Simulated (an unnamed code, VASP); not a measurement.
# Cross-check of HfO2 between VASP and the unnamed code

Wanted: the spread between two codes on one cell, functional and k mesh. The cell is taken from a series of runs on this material, whose earlier steps may have relaxed, scaled, displaced or heated it; both programs get it as it stands.

Main program and level: unnamed code; plane waves, with VASP 6.6.1 beside it; PBEsol.

## Step 1: The structure

The cell holds 3 atoms: 1 Hf and 2 O. Its edges and angles: a = 3.084 Å, b = 3.084 Å, c = 28.700 Å, α = 90.0°, β = 90.0°, γ = 120.0°. It derives from HfO2. Vacuum lies along c.

## Step 2: unnamed code: single point, PBEsol, pair 1

The unnamed code runs on its default PAW (the set named soft_2) files.

With cell and atoms fixed, the geometry can't cause a difference; cores, projectors, grids and the points listed under the comparison can.

input.yaml reads:

```yaml
crystal:
  lattice:
    - [3.0837656031, 0.0, 0.0]
    - [-1.5418828015, 2.6706193516, 0.0]
    - [0.0, 0.0, 28.7]
  atoms:
    - { symbol: Hf, position: [0.3333333333, 0.6666666667, 0.3484320557] }
    - { symbol: O, position: [0.6407243577, 0.3073910244, 0.3887651227] }
    - { symbol: O, position: [0.6926089756, 0.3592756423, 0.3080989888] }
  periodic: [true, true, false]
kpoints:
  mp_grid: { grid: [12, 12, 1] }
hamiltonian:
  xc: pbesol
scf:
  occupations: { method: gaussian, width: 0.02 }
output:
  forces: true
  stress: true
  eigenvalues: true
```

Started as:

```console
dft run input.yaml --threads 8 --pin off --max-ram 14336MiB --backend cpu --events-out ev --progress --plain --runs-dir out
```

Numbers of over 12 decimals in the logs are rounded to 6 here.

Log:

```text
Engine: dft, aarch64-unknown-linux-gnu
Pseudopotentials: kind: paw
Pseudopotential: Hf, paw, valence charge 26, recommended cutoff 420 eV (normal), Hf.paw
Pseudopotential: O, paw, valence charge 6, recommended cutoff 420 eV (normal), O.paw
Functional definition: PBEsol
  exchange = pbesol_x
  correlation = pbesol_c
Crystal: 3 atoms, lattice volume = 236.361 Å³
Basis set: ecut = 420 eV, 4607 PW (Γ), exchange–correlation on 48×48×384 points (8 copies of the dense FFT grid, shifted against one another)
Bands: 23, of which v1, the nominal top of the filled ones, is band 19 counted from 1 (18 counted from 0)
Symmetry: 2 space group operations
Space group: C2 (ITA 5), of the structure as read, at distance tolerance 6.2e-5 Å
k-points: 43 of 144 (time reversal used)
Non-local potential: Hf, projectors of the file, l = 0: 3, l = 1: 2, l = 2: 2, l = 3: 3
Non-local potential: O, projectors of the file, l = 0: 2, l = 1: 2, l = 2: 1
PAW form: soft (Blöchl's): semilocal exchange-correlation on the pseudo side does not see the compensation charge
PAW frozen core: Hf, regenerated for the run's functional, and the local potential with it (the file was generated under x = pbe(κ = 0.804, μ = 0.219515), c = pbe(β = 0.066725))
PAW frozen core: O, regenerated for the run's functional, and the local potential with it (the file was generated under x = pbe(κ = 0.804, μ = 0.219515), c = pbe(β = 0.066725))
PAW one-centre angular grid: Hf, 590 points (default); XC on 64 Gauss nodes
PAW one-centre angular grid: O, 110 points (default); XC on 64 Gauss nodes
Initial density: superposition of atomic densities (neutral atoms: chi_scale 0, normalization atom), corrected by the library's trained network
Initial wavefunctions: pseudopotential atomic-orbital guess
Functional: x = pbesol(κ = 0.804, μ = 0.123457), c = pbesol(β = 0.046)
SCF iter   1: F=—  HF=-16722.865008 eV  |F-HF|=—  |Δ(HF+E_count)|=         —  Δρ=7.23e-3  dr2=9.75e-2  ethr=1.77e-3  ⟨swp⟩=13.0  Hψ=7594  notcnv=0
preconditioner: auto → Resta (q_TF=auto, 2.012 Å⁻¹)  ε∞=1.7  [insulator: Δε(μ)=1.963 eV  Ē_g=17.488 eV  σ=0.020 eV  W_gap=1.00  n_scr=18 (ndim 8)  ℏωp=14.5 eV  f_vac=0.823  D(μ)=0.00/eV (n_scr^D=0)  ε∞_Penn≈1.7  vacuum switching on, ρ_ref=2.2e-2 e/Å³]
SCF iter   2: F=—  HF=-16722.854615 eV  |F-HF|=—  |Δ(HF+E_count)|=   1.04e-2  Δρ=4.25e-3  dr2=4.07e-2  ethr=2.56e-4  ⟨swp⟩=3.7  Hψ=2670  notcnv=0
SCF iter   3: F=—  HF=-16722.845970 eV  |F-HF|=—  |Δ(HF+E_count)|=   8.65e-3  Δρ=1.44e-3  dr2=2.03e-3  ethr=1.07e-4  ⟨swp⟩=3.0  Hψ=2105  notcnv=0
SCF iter   4: F=—  HF=-16722.846238 eV  |F-HF|=—  |Δ(HF+E_count)|=   2.69e-4  Δρ=2.51e-4  dr2=7.07e-5  ethr=5.34e-6  ⟨swp⟩=3.9  Hψ=2952  notcnv=0
SCF iter   5: F=—  HF=-16722.846347 eV  |F-HF|=—  |Δ(HF+E_count)|=   1.09e-4  Δρ=1.00e-4  dr2=1.11e-5  ethr=1.86e-7  ⟨swp⟩=3.6  Hψ=2452  notcnv=0
SCF iter   6: F=—  HF=-16722.846366 eV  |F-HF|=—  |Δ(HF+E_count)|=   1.93e-5  Δρ=1.99e-5  dr2=9.08e-7  ethr=2.91e-8  ⟨swp⟩=3.3  Hψ=2450  notcnv=0
SCF iter   7: F=-16722.846366 eV  HF=-16722.846366 eV  |F-HF|=1.72e-8  |Δ(HF+E_count)|=   1.76e-7  Δρ=5.88e-6  dr2=6.41e-8  ethr=2.63e-10  ⟨swp⟩=13.1  Hψ=7475  notcnv=0
SCF 1 converged in 7 iterations: F = -16722.846366 eV  dr2 = 6.41e-8
  greatest PAW one-centre occupation: 0.999 electrons in one spin orbital (limit 2), on the Hf atom at site 0 (counted from 0), in its partial waves of l = 3
SCF converged after 7 iterations
Free energy (F): -16722.846366 eV
Harris-Foulkes:  -16722.846366 eV  (|F-HF|=1.72e-8)
Internal energy: -16722.846366 eV  (E = F + TS)
E sigma→0 (E₀):  -16722.846366 eV
Fermi energy:    -7.190750 eV
--- Per-component energies (eV) ---
  E_band       = -856.887798
  E_kinetic    = 771.715084
  E_local      = -105062.095687  (includes V_loc(G=0)·N_el)
  E_nonlocal   = -1140.529208
  E_hartree    = 51838.947930
  E_xc         = -443.110961
  E_vxc        = -452.499177  (∫ρ·V_xc dr)
  E_paw        = -7111.862415  (= ΣΔE_a)
  E_vpaw       = 1348.587639  (= ΣTr[D̂ρ^β])
  E_aug_tail   = 0.004825  (compensation charges beyond the density's cutoff)
  E_ewald      = 44422.762397
  E_core_change = 1.321667  (= ΣΔE_core)
  E_smearing   = -0.000000  (= −TS)
  E_closure    = 0.000000  (closes the sum)
  Σ components = -16722.846366   (vs F -16722.846366, Δ=0.00e0)
--- Forces (eV/Å), atoms counted from 1 ---
  atom   1  Hf     0.10031560    -0.05791724     0.00000000
  atom   2  O     -0.09892654    -0.05549946    -0.03180493
  atom   3  O     -0.00139932     0.11342263     0.03180493
  max |Σ_I F_I| component: 1.03e-5 eV/Å
--- 2D stress c σ (N/m, compression-positive) ---
        0.378038       0.061716       0.000000
        0.061716       0.449302       0.000000
        0.000000       0.000000       0.000000
  P = ½ c Tr σ = 0.4137 N/m
--- Band table (eV; the first three rows and the last of 43) ---
  k-point 0: bands = [... 15 lower, -11.3817, -9.9604, -9.9599, -8.4563, -4.5728, -2.7757, -2.1039, -2.1020]
  k-point 1: bands = [... 15 lower, -11.2751, -10.0729, -10.0524, -8.3966, -4.4492, -2.9305, -2.0874, -1.8429]
  k-point 2: bands = [... 15 lower, -10.9897, -10.3334, -10.2850, -8.3085, -4.7834, -2.3344, -2.0278, -1.7061]
  k-point 42: bands = [... 15 lower, -11.2059, -10.9044, -9.7704, -8.3403, -5.7026, -1.6514, -1.1579, -0.4355]
```

The job ended after 3.1 s (8 threads of Arm Neoverse V1, shared host; peak memory 0.68 GiB).

## Step 3: VASP: single point, PBEsol, pair 1

The same cell, functional, mesh and smearing now go to VASP, with its own data sets.

Lines of VASP's logs that name or quote its potential files are left out.

INCAR reads:

```
SYSTEM = HfO2
PREC = Accurate
ENCUT = 520
EDIFF = 1E-06
NELM = 120
ISMEAR = 0
SIGMA = 0.02
LREAL = .FALSE.
ALGO = Normal
GGA = PS
NBANDS = 17
LASPH = .TRUE.
LORBIT = 11
LWAVE = .FALSE.
LCHARG = .FALSE.
ISIF = 2
LDIPOL = .TRUE.
IDIPOL = 3
DIPOL = 0.5 0.5 0.348
LVHAR = .TRUE.
GGA_COMPAT = .FALSE.
EFERMI = MIDGAP
NELMDL = -8
KPAR = 2
```

POSCAR reads:

```
HfO2
1.0
    3.0837656031      0.0000000000      0.0000000000
   -1.5418828015      2.6706193516      0.0000000000
    0.0000000000      0.0000000000     28.7000000000
Hf O
1 2
Direct
    0.3333333333      0.6666666667      0.3484320557
    0.6407243577      0.3073910244      0.3887651227
    0.6926089756      0.3592756423      0.3080989887
```

KPOINTS reads:

```
Automatic mesh
0
Gamma
12 12 1
0 0 0
```

PAW data sets: Hf_pv and O (PBE family, release 64).

Started as:

```console
mpirun -np 2 vasp_std
```

Log:

```text
[banner, memory and clock lines left out]
running    2 mpi-ranks, on    1 nodes
 distrk:  each k-point on    1 cores,    2 groups
 distr:  one band on    1 cores,    1 groups

 POSCAR found type information on POSCAR HfO
 POSCAR found :  2 types and       3 ions
|                                                                             |
|               ----> ADVICE to this user running VASP <----                  |
|                                                                             |
|     You enforced a specific xc type in the INCAR file but a different       |
|     [... a line on the potential file left out ...]
|     I HOPE YOU KNOW WHAT YOU ARE DOING!                                     |
|                                                                             |

 LDA part: xc-table for (Slater+PW92), standard interpolation
 POSCAR, INCAR and KPOINTS ok, starting setup
 FFT: planning ... GRIDC
 FFT: planning ... GRID_SOFT
 FFT: planning ... GRID
 WAVECAR not read
 entering main loop
       N       E                     dE             d eps       ncg     rms          rms(c)
DAV:   1     0.144192202041E+03    0.14419E+03   -0.10372E+04  1806   0.960E+02
DAV:   2    -0.153984172140E+02   -0.15959E+03   -0.15324E+03  2047   0.219E+02
DAV:   3    -0.339709936926E+02   -0.18573E+02   -0.18508E+02  1853   0.789E+01
DAV:   4    -0.342496019329E+02   -0.27861E+00   -0.27780E+00  2240   0.107E+01
DAV:   5    -0.342521262317E+02   -0.25243E-02   -0.25206E-02  1992   0.998E-01
DAV:   6    -0.342521855769E+02   -0.59345E-04   -0.59326E-04  2154   0.148E-01
DAV:   7    -0.342521877212E+02   -0.21444E-05   -0.21438E-05  2084   0.262E-02
DAV:   8    -0.342521878074E+02   -0.86187E-07   -0.86201E-07  1955   0.527E-03    0.543E+01
DAV:   9    -0.296296373773E+02    0.46226E+01   -0.22988E+01  1612   0.331E+01    0.490E+01
DAV:  10    -0.294269465104E+02    0.20269E+00   -0.25579E+00  1621   0.115E+01    0.248E+01
DAV:  11    -0.293521670359E+02    0.74779E-01   -0.48298E-01  1980   0.499E+00    0.314E+00
DAV:  12    -0.293381996659E+02    0.13967E-01   -0.56759E-02  1740   0.171E+00    0.192E+00
DAV:  13    -0.293377854080E+02    0.41426E-03   -0.35567E-03  2204   0.436E-01    0.399E-01
DAV:  14    -0.293378174606E+02   -0.32053E-04   -0.15085E-04  1910   0.932E-02    0.618E-02
[...]
DAV:  19    -0.293382567924E+02   -0.27641E-04   -0.30928E-06  1904   0.700E-03    0.234E-03
DAV:  20    -0.293383056078E+02   -0.48815E-04   -0.14146E-06  1752   0.442E-03    0.116E-03
DAV:  21    -0.293383495886E+02   -0.43981E-04   -0.28950E-06  1714   0.485E-03    0.139E-03
DAV:  22    -0.293383541705E+02   -0.45820E-05   -0.73198E-08  1596   0.112E-03    0.358E-04
DAV:  23    -0.293383608274E+02   -0.66568E-05   -0.18894E-07  1686   0.128E-03    0.316E-04
DAV:  24    -0.293383634014E+02   -0.25741E-05   -0.66957E-08  1558   0.762E-04    0.204E-04
DAV:  25    -0.293383645564E+02   -0.11550E-05   -0.14793E-08  1455   0.382E-04    0.112E-04
DAV:  26    -0.293383648890E+02   -0.33257E-06   -0.25783E-09  1311   0.201E-04
   1 F= -.29338365E+02 E0= -.29338365E+02  d E =0.000000E+00
```

OUTCAR, selected parts (step 3):

```text
ion  position               nearest neighbor table
   1  0.333  0.667  0.348-   2 2.07   3 2.07   2 2.13   3 2.13   3 2.18   2 2.18
   2  0.641  0.307  0.389-   1 2.07   1 2.13   1 2.18
   3  0.693  0.359  0.308-   1 2.07   1 2.13   1 2.18

  LATTYP: Found a hexagonal cell.
 ALAT       =     3.0837656031
 C/A-ratio  =     9.3068033352

 Subroutine GETGRP returns: Found  2 space group operations
 (whereof  1 operations were pure point group operations)

The static configuration has the point symmetry C_1 .
 The point group associated with its full space group is C_2 .

 Found     43 irreducible k-points:

   k-points           NKPTS =     43   k-points in BZ     NKDIM =     43   number of bands    NBANDS=     17

   dimension x,y,z NGX =    24 NGY =   24 NGZ =  216
   dimension x,y,z NGXF=    48 NGYF=   48 NGZF=  432

   ENCUT  =  520.0 eV  38.22 Ry    6.18 a.u.   5.73  5.73 53.36*2*pi/ulx,y,z

   NELECT =      22.0000    total number of electrons

 k-points in reciprocal lattice and weights: Automatic mesh
   0.00000000  0.00000000  0.00000000       0.007
   0.08333333  0.00000000  0.00000000       0.028
  -0.08333333  0.08333333  0.00000000       0.014
   0.16666667  0.00000000  0.00000000       0.028
  -0.16666667  0.16666667  0.00000000       0.014
   0.25000000  0.00000000  0.00000000       0.028
  -0.25000000  0.25000000  0.00000000       0.014
   0.33333333  0.00000000  0.00000000       0.028
  -0.33333333  0.33333333  0.00000000       0.014
[...]
0.41666667  0.33333333  0.00000000       0.028
   0.33333333  0.33333333  0.00000000       0.014

 dipolmoment           0.000000      0.000000      0.000001 electrons x Angstroem

 average (electrostatic) potential at core
       1 -47.5138       2 -80.2137       3 -80.2137

 E-fermi :  -5.5647

 k-point     1 :       0.0000    0.0000    0.0000
  band No.  band energies     occupation
    ...
      7      -9.7494      2.00000
      8      -9.7486      2.00000
      9      -8.3790      2.00000
     10      -8.3787      2.00000
     11      -6.8287      2.00000
     12      -3.0227      0.00000
     13      -1.1377      0.00000
     14      -0.4820      0.00000
     15      -0.4805      0.00000
     16       0.5414      0.00000
    ...

 k-point     2 :       0.0833    0.0000    0.0000
  band No.  band energies     occupation
    ...
      7      -9.9498      2.00000
      8      -9.6450      2.00000
      9      -8.4886      2.00000
     10      -8.4678      2.00000
     11      -6.7676      2.00000
     12      -2.8808      0.00000
     13      -1.3025      0.00000
     14      -0.4673      0.00000
     15      -0.2207      0.00000
     16       0.3440      0.00000
    ...

 k-point     3 :      -0.0833    0.0833    0.0000
  band No.  band energies     occupation
    ...
      7      -9.9535      2.00000
      8      -9.6428      2.00000
      9      -8.4852      2.00000
     10      -8.4709      2.00000
     11      -6.7651      2.00000
     12      -2.8802      0.00000
     13      -1.3122      0.00000
     14      -0.5275      0.00000
     15      -0.1337      0.00000
     16       0.3106      0.00000
    ...

  Total       -0.2532447     -0.2137270     -0.4352128      0.0342233     -0.2035468     -0.1175190
  in kB       -1.7166259     -1.4487540     -2.9501015      0.2319838     -1.3797478     -0.7966054
  external PRESSURE =      -2.0384938 kB  Pullay stress =       0.0000000 kB

  energy-cutoff  :      520.00
  volume of cell :      236.36
      direct lattice vectors                 reciprocal lattice vectors
     3.083765603  0.000000000  0.000000000     0.324278862  0.187222488  0.000000000
    -1.541882801  2.670619352  0.000000000     0.000000000  0.374444976  0.000000000
     0.000000000  0.000000000 28.700000000     0.000000000  0.000000000  0.034843206

 POSITION                                       TOTAL-FORCE (eV/Angst)
 -----------------------------------------------------------------------------------
     -0.00000      1.78041     10.00000         0.102272     -0.059047      0.000000
      1.50188      0.82092     11.15756        -0.102049     -0.058660     -0.165297
      1.58188      0.95949      8.84244        -0.000223      0.117707      0.165297
 -----------------------------------------------------------------------------------
    total drift:                               -0.000025      0.000012      0.000028

  FREE ENERGIE OF THE ION-ELECTRON SYSTEM (eV)
  ---------------------------------------------------
  free  energy   TOTEN  =       -29.3383648890 eV

  energy  without entropy=      -29.3383648890  energy(sigma->0) =      -29.33836489

 vacuum level on the upper side and lower side of the slab         1.669         1.669

 total charge
# of ion       s       p       d       tot
------------------------------------------
    1        0.333   6.649   1.640   8.623
    2        1.567   3.446   0.000   5.012
    3        1.567   3.446   0.000   5.012
--------------------------------------------------
tot          3.466  13.540   1.640  18.647

[... 3 further parts left out ...]
```

The run ends at a pressure of -0.20 GPa, with forces up to 0.20 eV/Å.

## Step 4: Differences

Known differences besides the potentials themselves: the unnamed code cuts the interaction across the vacuum, VASP repeats the sheet with a dipole correction (LDIPOL); the data sets hold 38 valence electrons in the unnamed code (on its default PAW (the set named soft_2) files) and 22 in VASP; the cutoff is 420 eV in the unnamed code and 520 eV in VASP; the unnamed code makes its cores anew for this functional, VASP keeps those of its PBE data sets. Total energies have different zeros and are not compared.

Compared:

```
              quantity  unnamed  VASP  difference
gap on the k mesh (eV)   2.125  2.092      +0.033
```

Forces (eV/Å; atoms numbered as in POSCAR):

```
atom         unnamed x, y, z            VASP x, y, z
 Hf1    0.100, -0.058, 0.000    0.102, -0.059, 0.000
  O2  -0.099, -0.055, -0.032  -0.102, -0.059, -0.165
  O3    -0.001, 0.113, 0.032     0.000, 0.118, 0.165
```

The forces differ by 63 meV/Å r.m.s., which is 60.9 % of the r.m.s. force of 0.103 eV/Å (both taken over all components). A gap on the mesh is an upper bound, since the band edges may lie between its points; neither run holds spin-orbit coupling, which can move the band edges of a compound of Hf. Where the cell holds vacuum, a pressure given here is an average over it and none of the material.

## Step 5: What the set-up changes

Further runs change the set-up of one program: the unnamed code's method, potentials or start, or VASP's data sets, cutoff or form of LDA. The table gives the unnamed code less VASP for each quantity, since a change that brings one quantity closer may part another.

```
                                run  r.m.s. force difference (meV/Å)  gap on the k mesh (eV)
                           as above                               63                   0.033
VASP with the data sets Hf_sv and O                               28                   0.033
```

## Step 6: VASP: single point, PBEsol, pair 2

A single point takes one fixed geometry, so differences don't come from the geometry; what else differs is listed under the comparison.

INCAR is that of step 3.

POSCAR reads:

```
HfO2
1.0
    3.0837656031      0.0000000000      0.0000000000
   -1.5418828015      2.6706193516      0.0000000000
    0.0000000000      0.0000000000     28.7000000000
Hf O
1 2
Direct
    0.3333333333      0.6666666667      0.3484320557
    0.6212676260      0.2879342927      0.3887651227
    0.7120657073      0.3787323740      0.3080989887
```

KPOINTS is that of step 3.

Started as:

```console
mpirun -np 2 vasp_std
```

Log:

```text
[banner, memory and clock lines left out]
running    2 mpi-ranks, on    1 nodes
[...]
[... a notice as in an earlier step ...]

 LDA part: xc-table for (Slater+PW92), standard interpolation
 POSCAR, INCAR and KPOINTS ok, starting setup
[...]
entering main loop
       N       E                     dE             d eps       ncg     rms          rms(c)
DAV:   1     0.144510810687E+03    0.14451E+03   -0.10375E+04  1806   0.960E+02
DAV:   2    -0.152215040100E+02   -0.15973E+03   -0.15317E+03  2039   0.219E+02
DAV:   3    -0.339158352097E+02   -0.18694E+02   -0.18630E+02  1853   0.791E+01
DAV:   4    -0.342052749670E+02   -0.28944E+00   -0.28863E+00  2251   0.109E+01
[...]
DAV:  24    -0.293485469908E+02   -0.27981E-05   -0.71467E-08  1590   0.774E-04    0.261E-04
DAV:  25    -0.293485480653E+02   -0.10745E-05   -0.12070E-08  1446   0.373E-04    0.903E-05
DAV:  26    -0.293485484016E+02   -0.33636E-06   -0.24726E-09  1385   0.202E-04
   1 F= -.29348548E+02 E0= -.29348548E+02  d E =0.000000E+00
```

OUTCAR, selected parts (step 6):

```text
  Total        0.1499831      0.2654031     -0.5018763      0.0999566     -0.0878806     -0.0507394
  in kB        1.0166646      1.7990420     -3.4019821      0.6775587     -0.5957007     -0.3439387
  external PRESSURE =      -0.1954252 kB  Pullay stress =       0.0000000 kB

 POSITION                                       TOTAL-FORCE (eV/Angst)
 -----------------------------------------------------------------------------------
     -0.00000      1.78041     10.00000         0.329225     -0.190078      0.000000
      1.47188      0.76896     11.15756        -0.186652      0.056866     -0.194057
      1.61188      1.01145      8.84244        -0.142574      0.133212      0.194057
 -----------------------------------------------------------------------------------
    total drift:                               -0.000010      0.000003      0.000033

  FREE ENERGIE OF THE ION-ELECTRON SYSTEM (eV)
  ---------------------------------------------------
  free  energy   TOTEN  =       -29.3485484016 eV

  energy  without entropy=      -29.3485484016  energy(sigma->0) =      -29.34854840

[... 2 parts as in an earlier step ...]

[... 1 further part left out ...]
[key lines of the parts left out:]
E-fermi :  -5.5070
```

The run ends at a pressure of -0.02 GPa, with forces up to 0.38 eV/Å.

(Continued in part 2 of 2.)

[Lines on the potential files, build, host, timing and source positions are cut from VASP's logs without a mark.]

[Logs are printed without paths, hosts, clocks, repeated set-up lines and the standing remarks that a program may print on its own settings, such as how far it seeks lower states.]

[Hosts, paths, dates, database ids (printed as entryN), source tags and the programs' standing remarks are cut or masked in the printed files.]

[VASP runs that did not converge can be left out without a line of their own.]
